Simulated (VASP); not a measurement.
All values below come from vdW-DF2, VASP's PBE PAW potentials (set 64) (plane waves; VASP 6.6.1).

Input for VASP

### POSCAR
```
HgTe
1
    0.0000000000     3.5162347057     3.5162347057
    3.5162347057     0.0000000000     3.5162347057
    3.5162347057     3.5162347057     0.0000000000
Hg Te
1 1
Direct
  0.0000000000   0.0000000000   0.0000000000
  0.2500000000   0.2500000000   0.2500000000
```

### INCAR
```
SIGMA = 0.1   ! width (eV)
PREC = Accurate
NELM = 100   ! most electronic steps
SYSTEM = HgTe
ZAB_VDW = -1.8867
EDIFF = 1E-7
LUSE_VDW = .TRUE.
GGA = ML
LREAL = .FALSE.   ! projection in real space or not
ALGO = Normal   ! blocked Davidson
AGGAC = 0.0
LCHARG = .FALSE.
ENCUT = 520   ! plane-wave cut-off (eV)
LMAXMIX = 6   ! l cut-off of mixed one-centre charges
ISMEAR = 1   ! Methfessel-Paxton
LASPH = .TRUE.
LWAVE = .FALSE.
ISIF = 2
```

File KPOINTS:
```
Automatic mesh
0
Gamma
9 9 9
0 0 0
```

POTCAR, in this order: Hg Te (PBE.64 set). Program: vasp_std.

The resulting files:

**OSZICAR**
```
       N       E                     dE             d eps       ncg     rms          rms(c)
DAV:   1     0.108572345248E+03    0.10857E+03   -0.77186E+03   910   0.115E+03
DAV:   2     0.613953223252E+01   -0.10243E+03   -0.96644E+02   985   0.253E+02
DAV:   3     0.119360875913E+01   -0.49459E+01   -0.49142E+01  1110   0.571E+01
DAV:   4     0.114358238818E+01   -0.50026E-01   -0.50016E-01  1231   0.535E+00
DAV:   5     0.114326548611E+01   -0.31690E-03   -0.31690E-03  1108   0.370E-01    0.405E+00
DAV:   6     0.138436057488E+01    0.24110E+00   -0.63183E-01  1005   0.982E+00    0.359E+00
DAV:   7     0.138598750381E+01    0.16269E-02   -0.85309E-02   990   0.213E+00    0.165E+00
DAV:   8     0.138623990646E+01    0.25240E-03   -0.58547E-03   980   0.926E-01    0.458E-01
DAV:   9     0.138606176207E+01   -0.17814E-03   -0.13121E-03  1050   0.356E-01    0.495E-02
DAV:  10     0.138600513875E+01   -0.56623E-04   -0.10647E-04   935   0.108E-01    0.447E-02
DAV:  11     0.138598140643E+01   -0.23732E-04   -0.34873E-05   930   0.660E-02    0.834E-03
DAV:  12     0.138598124353E+01   -0.16290E-06   -0.14337E-06  1058   0.119E-02    0.525E-03
DAV:  13     0.138598143613E+01    0.19260E-06   -0.18328E-07   965   0.421E-03    0.162E-03
DAV:  14     0.138598161470E+01    0.17857E-06   -0.27909E-08   650   0.170E-03    0.233E-04
DAV:  15     0.138598162690E+01    0.12202E-07   -0.29170E-09   490   0.608E-04
   1 F= 0.13859816E+01 E0= 0.13858975E+01  d E =0.252233E-03
```

File OUTCAR:
```
------------------------ aborting loop because EDIFF is reached ----------------------------------------
  FORCE on cell =-STRESS in cart. coord.  units (eV):
  Direction    XX          YY          ZZ          XY          YZ          ZX
  --------------------------------------------------------------------------------------
  Total       -0.7085921     -0.7085921     -0.7085921      0.0000000     -0.0000000      0.0000000
  in kB      -13.0569983    -13.0569983    -13.0569983      0.0000000     -0.0000000      0.0000000
  external PRESSURE =     -13.0569983 kB  Pullay stress =       0.0000000 kB
  volume of cell :       86.95
      direct lattice vectors                 reciprocal lattice vectors
     0.000000000  3.516234706  3.516234706    -0.142197561  0.142197561  0.142197561
     3.516234706  0.000000000  3.516234706     0.142197561 -0.142197561  0.142197561
     3.516234706  3.516234706  0.000000000     0.142197561  0.142197561 -0.142197561
 POSITION                                       TOTAL-FORCE (eV/Angst)
 -----------------------------------------------------------------------------------
      0.00000      0.00000      0.00000        -0.000000     -0.000000     -0.000000
      1.75812      1.75812      1.75812         0.000000      0.000000      0.000000
 -----------------------------------------------------------------------------------
    total drift:                                0.000000      0.000000      0.000000
  FREE ENERGIE OF THE ION-ELECTRON SYSTEM (eV)
  ---------------------------------------------------
  free  energy   TOTEN  =         1.3859816269 eV

  energy  without entropy=        1.3857293943  energy(sigma->0) =        1.38589755
```
(Selected blocks of OUTCAR.)

OUTCAR:
```
 val. band max:        0.8010341237   @ k =   0.0000   0.0000   0.0000

 cond. band min:       1.0780394679   @ k =   0.1111   0.0000   0.0000


 Fermi energy:         0.8049275867

 k-point     1 :       0.0000    0.0000    0.0000
  band No.  band energies     occupation
      1      -9.8196      2.00000
      2      -5.4175      2.00000
      3      -5.4175      2.00000
      4      -5.4175      2.00000
      5      -5.1451      2.00000
      6      -5.1451      2.00000
      7      -0.6514      2.00000
      8       0.8010      1.06584
      9       0.8010      1.06584
     10       0.8010      1.06584
     11       5.3083      0.00000
     12       5.3083      0.00000
     13       5.3083      0.00000

 k-point     2 :       0.1111    0.0000    0.0000
  band No.  band energies     occupation
      1      -9.7857      2.00000
      2      -5.4084      2.00000
      3      -5.4084      2.00000
      4      -5.3968      2.00000
      5      -5.1458      2.00000
      6      -5.1458      2.00000
      7      -1.1014      2.00000
      8       0.7233      1.98829
      9       0.7233      1.98829
     10       1.0780     -0.00078
     11       5.0695      0.00000
     12       5.4317      0.00000
     13       5.4317      0.00000

 k-point     3 :       0.2222    0.0000    0.0000
  band No.  band energies     occupation
      1      -9.6977      2.00000
      2      -5.3867      2.00000
      3      -5.3867      2.00000
      4      -5.3242      2.00000
      5      -5.1458      2.00000
      6      -5.1458      2.00000
      7      -1.9210      2.00000
      8       0.5411      2.00122
      9       0.5411      2.00122
     10       1.3471     -0.00000
     11       5.1814      0.00000
     12       5.6851      0.00000
     13       5.6851      0.00000

 k-point     4 :       0.3333    0.0000    0.0000
  band No.  band energies     occupation
      1      -9.5936      2.00000
      2      -5.3651      2.00000
      3      -5.3651      2.00000
...
```

Unless said otherwise, spin-orbit coupling is left out, though it shifts the bands of the heavy elements here.

The compound is HgTe in the zinc blende structure. The band edges printed above don't enclose a gap: bands 8 to 10 meet at Γ, partly filled, so the gap is zero here. This cell is one point of a volume scan, at 1.06 of the reference volume.
